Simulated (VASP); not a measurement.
Computed with r2SCAN meta-GGA, VASP's PBE PAW potentials (set 64) (plane waves; VASP).

A VASP calculation is set up with these files.

### POSCAR
```
BN
1
    0.0000000000     1.8075000000     1.8075000000
    1.8075000000     0.0000000000     1.8075000000
    1.8075000000     1.8075000000     0.0000000000
B N
1 1
Direct
  0.0000000000   0.0000000000   0.0000000000
  0.2500000000   0.2500000000   0.2500000000
```

### INCAR
```
METAGGA = R2SCAN
PREC = Accurate
LASPH = .True.   # aspherical one-centre terms
ENCUT = 520   # plane-wave cut-off (eV)
SYSTEM = BN
ALGO = Normal   # blocked Davidson
LMIXTAU = .True.
NELM = 100   # most electronic steps
LREAL = .False.
LWAVE = .False.
ISIF = 3   # ions, shape and volume
SIGMA = 0.05
NSW = 60
EDIFFG = -0.01   # ionic stop
ISMEAR = 0
EDIFF = 1E-6   # SCF stop (eV)
LCHARG = .False.
IBRION = 2   # conjugate gradients
```

File KPOINTS:
```
K-points
0
Gamma
 11 11 11
```

POTCAR, in this order: B N (PBE.64 set). Program: vasp_std.

The run wrote:

### OUTCAR
```
 ion  position               nearest neighbor table
   1  0.000  0.000  0.000-   2 1.57   2 1.57   2 1.57   2 1.57
   2  0.250  0.250  0.250-   1 1.57   1 1.57   1 1.57   1 1.57
  LATTYP: Found a face centered cubic cell.
 ALAT       =     3.6150000000
 Subroutine PRICEL returns:
 Original cell was already a primitive cell.
 Subroutine GETGRP returns: Found 24 space group operations
The static configuration has the point symmetry T_d .
The dynamic configuration has the point symmetry T_d .
 Subroutine INISYM returns: Found 24 space group operations
 Subroutine IBZKPT returns following result:
 Found     56 irreducible k-points:

 Following reciprocal coordinates:
            Coordinates               Weight
  0.000000  0.000000  0.000000      1.000000
  0.090909  0.000000  0.000000      8.000000
  0.181818  0.000000  0.000000      8.000000
  0.272727  0.000000  0.000000      8.000000
  0.363636  0.000000  0.000000      8.000000
  0.454545  0.000000  0.000000      8.000000
  0.090909  0.090909  0.000000      6.000000
  0.181818  0.090909  0.000000     24.000000
  0.272727  0.090909  0.000000     24.000000
  0.363636  0.090909  0.000000     24.000000
  0.454545  0.090909  0.000000     24.000000
 -0.454545  0.090909  0.000000     24.000000
 -0.363636  0.090909  0.000000     24.000000
 -0.272727  0.090909  0.000000     24.000000
 -0.181818  0.090909  0.000000     24.000000
 -0.090909  0.090909  0.000000     12.000000
  0.181818  0.181818  0.000000      6.000000
  0.272727  0.181818  0.000000     24.000000
  0.363636  0.181818  0.000000     24.000000
  0.454545  0.181818  0.000000     24.000000
 -0.454545  0.181818  0.000000     24.000000
 -0.363636  0.181818  0.000000     24.000000
 -0.272727  0.181818  0.000000     24.000000
 -0.181818  0.181818  0.000000     12.000000
  0.272727  0.272727  0.000000      6.000000
  0.363636  0.272727  0.000000     24.000000
  0.454545  0.272727  0.000000     24.000000
 -0.454545  0.272727  0.000000     24.000000
 -0.363636  0.272727  0.000000     24.000000
 -0.272727  0.272727  0.000000     12.000000
  0.363636  0.363636  0.000000      6.000000
  0.454545  0.363636  0.000000     24.000000
 -0.454545  0.363636  0.000000     24.000000
 -0.363636  0.363636  0.000000     12.000000
  0.454545  0.454545  0.000000      6.000000
 -0.454545  0.454545  0.000000     12.000000
  0.272727  0.181818  0.090909     24.000000
  0.363636  0.181818  0.090909     48.000000
  0.454545  0.181818  0.090909     48.000000
 -0.454545  0.181818  0.090909     48.000000
   k-points           NKPTS =     56   k-points in BZ     NKDIM =     56   number of bands    NBANDS=      8
   number of dos      NEDOS =    301   number of ions     NIONS =      2
   total plane-waves  NPLWV =   8000
   dimension x,y,z NGX =    20 NGY =   20 NGZ =   20
   dimension x,y,z NGXF=    40 NGYF=   40 NGZF=   40
   ions per type =               1   1
   PREC   = accura    normal or accurate (medium, high low for compatibility)
   ISTART =      0    job   : 0-new  1-cont  2-samecut
   ICHARG =      2    charge: 1-file 2-atom 10-const
   ISPIN  =      1    spin polarized calculation?
   LNONCOLLINEAR =      F non collinear calculations
   LSORBIT =      F    spin-orbit coupling
   INIWAV =      1    electr: 0-lowe 1-rand  2-diag
   ENCUT  =  520.0 eV  38.22 Ry    6.18 a.u.   4.75  4.75  4.75*2*pi/ulx,y,z
   NELM   =    100;   NELMIN=  2; NELMDL= -5     # of ELM steps
   EDIFF  = 0.1E-05   stopping-criterion for ELM
   LREAL  =      F    real-space projection
   NLSPLINE    = F    spline interpolate recip. space projectors
   LMAXMIX     =    2 max onsite mixed and CHGCAR
...
```

**OSZICAR**
```
       N       E                     dE             d eps       ncg     rms          rms(c)
DAV:   1     0.632802281389E+01    0.63280E+01   -0.55352E+03   960   0.103E+03
DAV:   2    -0.222090872275E+02   -0.28537E+02   -0.28033E+02  1224   0.179E+02
DAV:   3    -0.224158369293E+02   -0.20675E+00   -0.20675E+00  1040   0.189E+01
DAV:   4    -0.224160377638E+02   -0.20083E-03   -0.20083E-03  1240   0.517E-01
DAV:   5    -0.224160378635E+02   -0.99699E-07   -0.99699E-07  1000   0.753E-03    0.661E+00
DAV:   6    -0.189058781758E+02    0.35102E+01   -0.17784E+00  1232   0.110E+01    0.401E+00
DAV:   7    -0.194639984864E+02   -0.55812E+00   -0.12385E+00  1008   0.888E+00    0.164E+00
DAV:   8    -0.181147527739E+02    0.13492E+01   -0.99700E-01   912   0.829E+00    0.177E+00
DAV:   9    -0.191689261658E+02   -0.10542E+01   -0.22706E-01   928   0.497E+00    0.433E-01
DAV:  10    -0.191731043428E+02   -0.41782E-02   -0.55630E-02  1160   0.204E+00    0.146E-01
DAV:  11    -0.191686246529E+02    0.44797E-02   -0.42127E-03   896   0.927E-01    0.697E-02
DAV:  12    -0.191719698038E+02   -0.33452E-02   -0.16296E-03   896   0.525E-01    0.239E-02
DAV:  13    -0.191717451502E+02    0.22465E-03   -0.84384E-05   976   0.939E-02    0.907E-03
DAV:  14    -0.191717843786E+02   -0.39228E-04   -0.60326E-06   944   0.321E-02    0.615E-03
DAV:  15    -0.191717792949E+02    0.50837E-05   -0.24507E-06   928   0.203E-02    0.170E-03
DAV:  16    -0.191717826228E+02   -0.33279E-05   -0.35547E-07   448   0.688E-03    0.781E-04
DAV:  17    -0.191717809365E+02    0.16863E-05   -0.64496E-08   448   0.297E-03    0.703E-04
DAV:  18    -0.191717819741E+02   -0.10377E-05   -0.28832E-08   448   0.194E-03    0.247E-04
DAV:  19    -0.191717819144E+02    0.59786E-07   -0.24778E-09   448   0.542E-04
   1 F= -.19171782E+02 E0= -.19171782E+02  d E =-.191718E+02
       N       E                     dE             d eps       ncg     rms          rms(c)
DAV:   1    -0.191719137417E+02   -0.13177E-03   -0.53129E-03   960   0.754E-01    0.908E-02
DAV:   2    -0.191717524322E+02    0.16131E-03   -0.82617E-04  1096   0.230E-01    0.267E-02
DAV:   3    -0.191717821005E+02   -0.29668E-04   -0.36171E-05   976   0.742E-02    0.107E-02
DAV:   4    -0.191717517114E+02    0.30389E-04   -0.20796E-05   896   0.436E-02    0.463E-03
DAV:   5    -0.191717844758E+02   -0.32764E-04   -0.99440E-06   896   0.324E-02    0.153E-03
DAV:   6    -0.191717726342E+02    0.11842E-04   -0.51048E-07   496   0.932E-03    0.907E-04
DAV:   7    -0.191717782201E+02   -0.55859E-05   -0.10562E-07   448   0.387E-03    0.475E-04
DAV:   8    -0.191717776954E+02    0.52478E-06   -0.18678E-08   448   0.135E-03
   2 F= -.19171778E+02 E0= -.19171778E+02  d E =0.421900E-05
       N       E                     dE             d eps       ncg     rms          rms(c)
DAV:   1    -0.191718562432E+02   -0.78023E-04   -0.14463E-03   960   0.393E-01    0.474E-02
DAV:   2    -0.191718187547E+02    0.37488E-04   -0.22621E-04  1096   0.120E-01    0.139E-02
DAV:   3    -0.191718113847E+02    0.73700E-05   -0.98953E-06   976   0.388E-02    0.559E-03
DAV:   4    -0.191718220927E+02   -0.10708E-04   -0.56979E-06   896   0.228E-02    0.242E-03
DAV:   5    -0.191718131842E+02    0.89085E-05   -0.27150E-06   896   0.169E-02    0.799E-04
DAV:   6    -0.191718199025E+02   -0.67183E-05   -0.13703E-07   448   0.485E-03    0.469E-04
DAV:   7    -0.191718171086E+02    0.27939E-05   -0.29114E-08   448   0.201E-03    0.249E-04
DAV:   8    -0.191718173993E+02   -0.29069E-06   -0.49273E-09   448   0.694E-04
   3 F= -.19171817E+02 E0= -.19171817E+02  d E =-.354850E-04
```

File OUTCAR:
```
------------------------ aborting loop because EDIFF is reached ----------------------------------------
  FORCE on cell =-STRESS in cart. coord.  units (eV):
  Direction    XX          YY          ZZ          XY          YZ          ZX
  --------------------------------------------------------------------------------------
  Total       -0.0001961     -0.0001961     -0.0001961     -0.0000000      0.0000000      0.0000000
  in kB       -0.0266494     -0.0266494     -0.0266494     -0.0000000      0.0000000      0.0000000
  external PRESSURE =      -0.0266494 kB  Pullay stress =       0.0000000 kB
  volume of cell :       11.79
      direct lattice vectors                 reciprocal lattice vectors
     0.000000000  1.806573848  1.806573848    -0.276766987  0.276766987  0.276766987
     1.806573848  0.000000000  1.806573848     0.276766987 -0.276766987  0.276766987
     1.806573848  1.806573848 -0.000000000     0.276766987  0.276766987 -0.276766987
  FREE ENERGIE OF THE ION-ELECTRON SYSTEM (eV)
  ---------------------------------------------------
  free  energy   TOTEN  =       -19.1718173993 eV

  energy  without entropy=      -19.1718173993  energy(sigma->0) =      -19.17181740

 reached required accuracy - stopping structural energy minimisation
```
(Selected blocks of OUTCAR.)

CONTCAR:
```
BN
   1.00000000000000
     0.0000000000000000    1.8065738482724931    1.8065738482724931
     1.8065738482724931    0.0000000000000000    1.8065738482724931
     1.8065738482724931    1.8065738482724931   -0.0000000000000000
  B               N
     1     1
Direct
     0.0000000000000000    0.0000000000000000    0.0000000000000000
     0.2500000000000000    0.2500000000000000    0.2500000000000000
```

File OUTCAR:
```
 val. band max:        7.2614371507   @ k =   0.0000   0.0000   0.0000

 cond. band min:      12.3476862258   @ k =   0.4545   0.4545   0.0000


 Fermi energy:         7.4761253022

 k-point     1 :       0.0000    0.0000    0.0000
  band No.  band energies     occupation
      1     -14.0477      2.00000
      2       7.2614      2.00000
      3       7.2614      2.00000
      4       7.2614      2.00000
      5      16.7952      0.00000
      6      16.7952      0.00000
      7      16.7952      0.00000
      8      18.3500      0.00000

 k-point     2 :       0.0909    0.0000    0.0000
  band No.  band energies     occupation
      1     -13.8393      2.00000
      2       6.1435      2.00000
      3       7.0417      2.00000
      4       7.0417      2.00000
      5      17.0488      0.00000
      6      17.1341      0.00000
      7      17.1341      0.00000
      8      19.0479      0.00000

 k-point     3 :       0.1818    0.0000    0.0000
  band No.  band energies     occupation
      1     -13.2243      2.00000
      2       3.6542      2.00000
      3       6.5237      2.00000
      4       6.5237      2.00000
      5      17.3848      0.00000
      6      17.8836      0.00000
      7      17.8836      0.00000
      8      20.6479      0.00000

 k-point     4 :       0.2727    0.0000    0.0000
  band No.  band energies     occupation
      1     -12.2429      2.00000
      2       0.8348      2.00000
      3       5.9568      2.00000
      4       5.9568      2.00000
      5      17.6855      0.00000
      6      18.5093      0.00000
      7      18.5093      0.00000
      8      22.1574      0.00000

 k-point     5 :       0.3636    0.0000    0.0000
  band No.  band energies     occupation
      1     -11.0139      2.00000
      2      -1.7600      2.00000
      3       5.5122      2.00000
      4       5.5122      2.00000
      5      17.9230      0.00000
      6      18.7401      0.00000
      7      18.7401      0.00000
...
```

The compound is BN in the zinc blende structure. This run relaxes it. Symmetry was kept, so distortions that lower it aren't found.
